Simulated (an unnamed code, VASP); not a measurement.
# Cross-check of NbGe2N4 (NbGe2N4 bilayer, AB) between VASP and the unnamed code, part 2 of 3

Wanted: the spread between two codes on one cell, functional and k mesh. Of the first pair: The structure shown is the start of the unnamed-code relaxation below; VASP solves that cell, so the two are compared at the walk's first step.

VASP 6.6.1 and the unnamed code.

So far: The starting structure; the unnamed code: relaxation, PBEsol with D3(BJ).

## 3. VASP: single point, PBEsol with D3(BJ), start cell, pair 1

Level of this step: PBEsol with D3(BJ), spin-polarised from an antiferromagnetic start; plane waves and PAW (N, Ge_d, Nb_sv) (VASP).

The same cell, functional, mesh and smearing now go to VASP, with its own data sets.

Lines of VASP's logs that name or quote its potential files are left out.

Contents of INCAR:

```
SYSTEM = NbGe2N4
PREC = Accurate
ENCUT = 520
EDIFF = 1E-06
NELM = 200
ISMEAR = -1
SIGMA = 0.05
LREAL = .FALSE.
ALGO = Normal
GGA = PS
IVDW = 12
NBANDS = 83
ISPIN = 2
MAGMOM = 0.01 0 0 0.01 -0 -0 -0 -0.01 0 0 -0 -0 0.29 -0.28
LASPH = .TRUE.
LMAXMIX = 4
LORBIT = 11
LWAVE = .FALSE.
LCHARG = .FALSE.
ISIF = 2
LDIPOL = .TRUE.
IDIPOL = 3
DIPOL = 0.5 0.5 0.5
LVHAR = .TRUE.
GGA_COMPAT = .FALSE.
NELMDL = -8
KPAR = 4
```

Contents of POSCAR:

```
NbGe2N4
1.0
    3.0200000000      0.0000000000      0.0000000000
   -1.5100000000      2.6153970000      0.0000000000
    0.0000000000      0.0000000000     67.1513640000
N Ge Nb
8 4 2
Direct
    0.0000000000      0.0000000000      0.3655919781
    0.3333333333      0.6666666667      0.4017455848
    0.3333333333      0.6666666667      0.4400196249
    0.0000000000      0.0000000000      0.4761732316
    0.3333333333      0.6666666667      0.5238267684
    0.6666666667      0.3333333333      0.5599803751
    0.6666666667      0.3333333333      0.5982544152
    0.3333333333      0.6666666667      0.6344080219
    0.3333333333      0.6666666667      0.3743448011
    0.3333333333      0.6666666667      0.4674204086
    0.6666666667      0.3333333333      0.5325795914
    0.6666666667      0.3333333333      0.6256551989
    0.0000000000      0.0000000000      0.4208826049
    0.3333333333      0.6666666667      0.5791173951
```

Contents of KPOINTS:

```
Automatic mesh
0
Gamma
12 12 1
0 0 0
```

Potentials, in the order of the species: N, Ge_d and Nb_sv (PBE family, release 64).

Launch:

```console
$ mpirun -np 4 vasp_std
```

Numbers of over 12 decimals in the logs are rounded to 6 here.

The program printed:

```text
[banner, memory and clock lines left out]
running    4 mpi-ranks, on    1 nodes
 distrk:  each k-point on    1 cores,    4 groups
 distr:  one band on    1 cores,    1 groups

 POSCAR found type information on POSCAR N GeNb
 POSCAR found :  3 types and      14 ions
|                                                                             |
|               ----> ADVICE to this user running VASP <----                  |
|                                                                             |
|     You enforced a specific xc type in the INCAR file but a different       |
|     [... a line on the potential file left out ...]
|     I HOPE YOU KNOW WHAT YOU ARE DOING!                                     |
|                                                                             |

 LDA part: xc-table for (Slater+PW92), standard interpolation
|                                                                             |
|           W    W    AA    RRRRR   N    N  II  N    N   GGGG   !!!           |
|           W    W   A  A   R    R  NN   N  II  NN   N  G    G  !!!           |
|           W    W  A    A  R    R  N N  N  II  N N  N  G       !!!           |
|           W WW W  AAAAAA  RRRRR   N  N N  II  N  N N  G  GGG   !            |
|           WW  WW  A    A  R   R   N   NN  II  N   NN  G    G                |
|           W    W  A    A  R    R  N    N  II  N    N   GGGG   !!!           |
|                                                                             |
|     One of the lattice vectors is very long (>50 A), but AMIN is rather     |
|     large. This can spoil convergence since charge sloshing might occur     |
|     along the long lattice vector. If problems with convergence are         |
|     observed, try to decrease AMIN to a smaller value (e.g. 0.01).          |
|     Note: This warning only applies if the self-consistency cycle is        |
|     used.                                                                   |
|                                                                             |

 POSCAR, INCAR and KPOINTS ok, starting setup
 FFT: planning ... GRIDC
 FFT: planning ... GRID_SOFT
 FFT: planning ... GRID
 WAVECAR not read
 entering main loop
       N       E                     dE             d eps       ncg     rms          rms(c)
DAV:   1     0.171659327785E+04    0.17166E+04   -0.57115E+04  9100   0.210E+03
DAV:   2     0.212419729324E+03   -0.15042E+04   -0.14098E+04  7428   0.728E+02
DAV:   3    -0.101093261725E+03   -0.31351E+03   -0.30829E+03  8714   0.237E+02
DAV:   4    -0.132520950356E+03   -0.31428E+02   -0.31013E+02  9144   0.853E+01
DAV:   5    -0.134600446063E+03   -0.20795E+01   -0.20727E+01 10744   0.198E+01
DAV:   6    -0.134684820120E+03   -0.84374E-01   -0.84284E-01 10416   0.336E+00
DAV:   7    -0.134688752552E+03   -0.39324E-02   -0.39302E-02 10928   0.662E-01
DAV:   8    -0.134689013740E+03   -0.26119E-03   -0.26110E-03 10480   0.150E-01    0.269E+01
DAV:   9    -0.117350938085E+03    0.17338E+02   -0.60285E+01  9712   0.479E+01    0.998E+00
DAV:  10    -0.116651468381E+03    0.69947E+00   -0.71275E+00  8888   0.133E+01    0.681E+00
DAV:  11    -0.127345049410E+03   -0.10694E+02   -0.87780E+01  9874   0.179E+01    0.175E+01
DAV:  12    -0.119198460020E+03    0.81466E+01   -0.28926E+02 10608   0.162E+01    0.529E+00
DAV:  13    -0.117105333060E+03    0.20931E+01   -0.57311E+00  8616   0.684E+00    0.382E+00
DAV:  14    -0.117145655949E+03   -0.40323E-01   -0.63827E-01  8936   0.430E+00    0.343E+00
[...]
DAV:  65    -0.116364043673E+03   -0.45663E-05   -0.53192E-06  6700   0.100E-02    0.357E-02
DAV:  66    -0.116364055153E+03   -0.11479E-04   -0.30760E-07  4315   0.334E-03    0.371E-02
DAV:  67    -0.116364063313E+03   -0.81607E-05   -0.41723E-07  4130   0.442E-03    0.368E-02
DAV:  68    -0.116364068081E+03   -0.47678E-05   -0.39937E-07  4431   0.498E-03    0.367E-02
DAV:  69    -0.116363800946E+03    0.26714E-03   -0.79221E-05  7673   0.463E-02    0.195E-02
DAV:  70    -0.116363815747E+03   -0.14801E-04   -0.11854E-05  6958   0.144E-02    0.228E-02
DAV:  71    -0.116363805128E+03    0.10619E-04   -0.46888E-07  4894   0.341E-03    0.248E-02
DAV:  72    -0.116363805776E+03   -0.64825E-06   -0.24094E-07  4695   0.238E-03
   1 F= -.11947071E+03 E0= -.11944677E+03  d E =-.478890E-01  mag=    -0.0403
```

Hardware: 4 MPI ranks of AMD EPYC 9R45 (Zen 5), shared host.

Parts of OUTCAR (step 3):

```text
ion  position               nearest neighbor table
   1  0.000  0.000  0.366-   9 1.84   9 1.84   9 1.84
   2  0.333  0.667  0.402-   9 1.84  13 2.17  13 2.17  13 2.17
   3  0.333  0.667  0.440-  10 1.84  13 2.17  13 2.17  13 2.17
   4  0.000  0.000  0.476-  10 1.84  10 1.84  10 1.84
   5  0.333  0.667  0.524-  11 1.84  11 1.84  11 1.84
   6  0.667  0.333  0.560-  11 1.84  14 2.17  14 2.17  14 2.17
   7  0.667  0.333  0.598-  12 1.84  14 2.17  14 2.17  14 2.17
   8  0.333  0.667  0.634-  12 1.84  12 1.84  12 1.84
   9  0.333  0.667  0.374-   2 1.84   1 1.84   1 1.84   1 1.84
  10  0.333  0.667  0.467-   3 1.84   4 1.84   4 1.84   4 1.84
  11  0.667  0.333  0.533-   6 1.84   5 1.84   5 1.84   5 1.84
  12  0.667  0.333  0.626-   7 1.84   8 1.84   8 1.84   8 1.84
  13  0.000  0.000  0.421-   3 2.17   3 2.17   2 2.17   2 2.17   3 2.17   2 2.17
  14  0.333  0.667  0.579-   6 2.17   6 2.17   7 2.17   7 2.17   6 2.17   7 2.17

  LATTYP: Found a hexagonal cell.
 ALAT       =     3.0200000000
 C/A-ratio  =    22.2355509934

 Subroutine GETGRP returns: Found  6 space group operations
 (whereof  6 operations were pure point group operations)

The static configuration has the point symmetry C_3v.

 Found     19 irreducible k-points:

   k-points           NKPTS =     19   k-points in BZ     NKDIM =     19   number of bands    NBANDS=     83

   dimension x,y,z NGX =    24 NGY =   24 NGZ =  500
   dimension x,y,z NGXF=    48 NGYF=   48 NGZF= 1000

   ENCUT  =  520.0 eV  38.22 Ry    6.18 a.u.   5.62  5.62124.86*2*pi/ulx,y,z

   NELECT =     122.0000    total number of electrons

 k-points in reciprocal lattice and weights: Automatic mesh
   0.00000000  0.00000000  0.00000000       0.007
   0.08333333  0.00000000  0.00000000       0.042
   0.16666667  0.00000000  0.00000000       0.042
   0.25000000  0.00000000  0.00000000       0.042
   0.33333333 -0.00000000  0.00000000       0.042
   0.41666667 -0.00000000  0.00000000       0.042
   0.50000000  0.00000000  0.00000000       0.021
   0.08333333  0.08333333  0.00000000       0.042
   0.16666667  0.08333333  0.00000000       0.083
[...]
0.33333333  0.25000000  0.00000000       0.083
   0.33333333  0.33333333  0.00000000       0.014

 dipolmoment           0.000000      0.000000      0.000063 electrons x Angstroem

 average (electrostatic) potential at core
       1 -70.5844       2 -69.9624       3 -69.9632       4 -70.5823       5 -70.5989
       6 -69.9647       7 -69.9598       8 -70.5750       9 -81.1987      10 -81.1966
      11 -81.2073      12 -81.1981      13 -90.3216      14 -90.3189

 E-fermi :  -1.9102

 spin component 1
 k-point     1 :       0.0000    0.0000    0.0000
  band No.  band energies     occupation
    ...
     56      -3.5490      1.00000
     57      -3.5490      1.00000
     58      -3.5476      1.00000
     59      -3.5476      1.00000
     60      -3.1778      1.00000
     61      -1.4258      0.00006
     62      -1.2820      0.00000
     63       0.5691      0.00000
     64       0.6458      0.00000
     65       0.8857      0.00000
    ...

 k-point     2 :       0.0833    0.0000    0.0000
  band No.  band energies     occupation
    ...
     56      -3.7246      1.00000
     57      -3.6710      1.00000
     58      -3.6692      1.00000
     59      -3.2789      1.00000
     60      -3.0662      1.00000
     61      -1.2659      0.00000
     62      -1.1820      0.00000
     63       0.6711      0.00000
     64       0.7647      0.00000
     65       0.8636      0.00000
    ...

 k-point     3 :       0.1667    0.0000    0.0000
  band No.  band energies     occupation
    ...
     56      -3.9938      1.00000
     57      -3.9789      1.00000
     58      -3.9763      1.00000
     59      -3.3151      1.00000
     60      -3.1502      1.00000
     61      -1.4400      0.00008
     62      -1.4292      0.00007
     63       0.7065      0.00000
     64       0.8389      0.00000
     65       1.2203      0.00000
    ...

 k-point     4 :       0.2500    0.0000    0.0000
  band No.  band energies     occupation
    ...
     56      -4.2136      1.00000
     57      -3.9726      1.00000
     58      -3.9701      1.00000
     59      -3.5518      1.00000
     60      -3.3918      1.00000
     61      -1.8800      0.35350
     62      -1.8716      0.31626
     63       0.9184      0.00000
     64       1.0054      0.00000
     65       1.3939      0.00000
    ...

 k-point     5 :       0.3333   -0.0000    0.0000
  band No.  band energies     occupation
    ...
     58      -3.6057      1.00000
     59      -3.5706      1.00000
     60      -3.5686      1.00000
     61      -2.0778      0.96617
     62      -2.0645      0.95632
     63       1.0551      0.00000
     64       1.0967      0.00000
     65       1.3708      0.00000
     66       1.4270      0.00000
     67       2.0612      0.00000
    ...

 k-point     6 :       0.4167   -0.0000    0.0000
  band No.  band energies     occupation
    ...
     58      -3.7364      1.00000
     59      -3.2964      1.00000
     60      -3.2943      1.00000
     61      -2.0794      0.96724
     62      -2.0635      0.95545
     63       1.0638      0.00000
     64       1.0877      0.00000
     65       1.2173      0.00000
     66       1.2466      0.00000
     67       2.3885      0.00000
    ...

 Edisp (eV)   -3.10691

  Total       0.30498     0.30498    -5.94794     0.00000     0.00000    -0.00000
  in kB       0.92126     0.92126   -17.96708     0.00000     0.00000    -0.00000
  external pressure =       -5.37 kB  Pullay stress =        0.00 kB

  energy-cutoff  :      520.00
  volume of cell :      530.39
      direct lattice vectors                 reciprocal lattice vectors
     3.020000000  0.000000000  0.000000000     0.331125828  0.191175565  0.000000000
    -1.510000000  2.615397000  0.000000000     0.000000000  0.382351131  0.000000000
     0.000000000  0.000000000 67.151364000     0.000000000  0.000000000  0.014891730

 POSITION                                       TOTAL-FORCE (eV/Angst)
 -----------------------------------------------------------------------------------
      0.00000      0.00000     24.55000        -0.000000      0.000000     -0.291387
     -0.00000      1.74360     26.97776        -0.000000      0.000000      1.797175
     -0.00000      1.74360     29.54792        -0.000000      0.000000     -1.798705
      0.00000      0.00000     31.97568         0.000000      0.000000      0.294028
     -0.00000      1.74360     35.17568         0.000000     -0.000000     -0.321716
      1.51000      0.87180     37.60345        -0.000000      0.000000      1.781164
      1.51000      0.87180     40.17360         0.000000      0.000000     -1.801065
     -0.00000      1.74360     42.60136         0.000000      0.000000      0.294581
     -0.00000      1.74360     25.13776        -0.000000      0.000000      0.012274
     -0.00000      1.74360     31.38792         0.000000     -0.000000      0.102229
      1.51000      0.87180     35.76345        -0.000000     -0.000000     -0.063725
      1.51000      0.87180     42.01360         0.000000      0.000000     -0.011768
      0.00000      0.00000     28.26284        -0.000000     -0.000000      0.024984
     -0.00000      1.74360     38.88852        -0.000000     -0.000000     -0.018068
 -----------------------------------------------------------------------------------
    total drift:                                0.000001     -0.000006      0.001505

  FREE ENERGIE OF THE ION-ELECTRON SYSTEM (eV)
  ---------------------------------------------------
  free  energy   TOTEN  =      -119.4707120595 eV

  energy  without entropy=     -119.4228230336  energy(sigma->0) =     -119.44676755

 vacuum level on the upper side and lower side of the slab         4.018         4.016

 total charge
# of ion       s       p       d       tot
------------------------------------------
    1        1.233   2.541   0.000   3.774
    2        1.237   2.499   0.000   3.736
    3        1.237   2.499   0.000   3.736
    4        1.234   2.540   0.000   3.774
    5        1.233   2.540   0.000   3.774
    6        1.237   2.499   0.000   3.736
    7        1.237   2.499   0.000   3.736
    8        1.233   2.540   0.000   3.773
    9        1.019   1.388  10.367  12.773
   10        1.018   1.387  10.367  12.772
   11        1.019   1.388  10.367  12.773
   12        1.019   1.388  10.367  12.773
   13        2.179   6.092   2.300  10.570
   14        2.179   6.091   2.298  10.568
--------------------------------------------------
tot         18.313  37.890  46.065 102.268

 magnetization (x)
# of ion       s       p       d       tot
------------------------------------------
    1       -0.000  -0.000   0.000  -0.000
    2        0.000  -0.000   0.000  -0.000
    3        0.000  -0.000   0.000  -0.000
    4       -0.000  -0.000   0.000  -0.000
    5       -0.000  -0.000   0.000  -0.000
    6        0.000  -0.000   0.000  -0.000
    7        0.000  -0.000   0.000  -0.000
    8        0.000  -0.000   0.000  -0.000
    9       -0.000  -0.000  -0.000  -0.000
   10       -0.000  -0.000  -0.000  -0.000
   11       -0.000  -0.000  -0.000  -0.000
   12       -0.000  -0.000  -0.000  -0.000
   13       -0.000  -0.001  -0.021  -0.022
   14       -0.000  -0.000  -0.004  -0.004
--------------------------------------------------
tot         -0.000  -0.002  -0.025  -0.028

[... 6 further parts left out ...]
```

## 4. Differences

Known differences besides the potentials themselves: VASP starts from the moments at which the unnamed code ended; the unnamed code cuts the interaction across the vacuum, VASP repeats the sheet with a dipole correction (LDIPOL); the cutoff is 420 eV in the unnamed code and 520 eV in VASP; the unnamed code makes its cores anew for this functional, VASP keeps those of its PBE data sets. Total energies have different zeros and are not compared.

Forces on 10 of the 14 atoms, those with the largest forces and the largest differences (eV/Å; atoms numbered as in POSCAR):

```
atom       unnamed x, y, z          VASP x, y, z
  N2   0.000, 0.000, 1.812   0.000, 0.000, 1.797
  N3  0.000, 0.000, -1.812  0.000, 0.000, -1.799
  N4   0.000, 0.000, 0.326   0.000, 0.000, 0.294
  N5  0.000, 0.000, -0.354  0.000, 0.000, -0.322
  N6   0.000, 0.000, 1.793   0.000, 0.000, 1.781
  N7  0.000, 0.000, -1.812  0.000, 0.000, -1.801
  N8   0.000, 0.000, 0.324   0.000, 0.000, 0.295
Ge10   0.000, 0.000, 0.062   0.000, 0.000, 0.102
Ge11  0.000, 0.000, -0.021  0.000, 0.000, -0.064
Ge12  0.000, 0.000, -0.052  0.000, 0.000, -0.012
```

The forces differ by 16 meV/Å r.m.s., which is 2.9 % of the r.m.s. force of 0.562 eV/Å (both taken over all components). VASP's last cycles still show a density residual of 2e-03, so its state may not be settled. At the cell compared the moments add up to 1.60 μB in the unnamed code and 0.03 μB in VASP, so unlike magnetic states are compared. Where the cell holds vacuum, a pressure given here is an average over it and none of the material.

## 5. The unnamed code: relaxation, PBEsol with D3(BJ)

This run makes the geometry at which the two programs are then compared.

The structure compared here is the end of the unnamed-code relaxation.

This is the run of step 2 again, met here at its other cell.

[end of part 2 of 3]

[Lines on the potential files, build, host, timing and source positions are cut from VASP's logs without a mark.]

[Logs are printed without paths, hosts, clocks, repeated set-up lines and the standing remarks that a program may print on its own settings, such as how far it seeks lower states.]

[Hosts, paths, dates, database ids (printed as entryN), source tags and the programs' standing remarks are cut or masked in the printed files.]

[VASP runs that did not converge can be left out without a line of their own.]
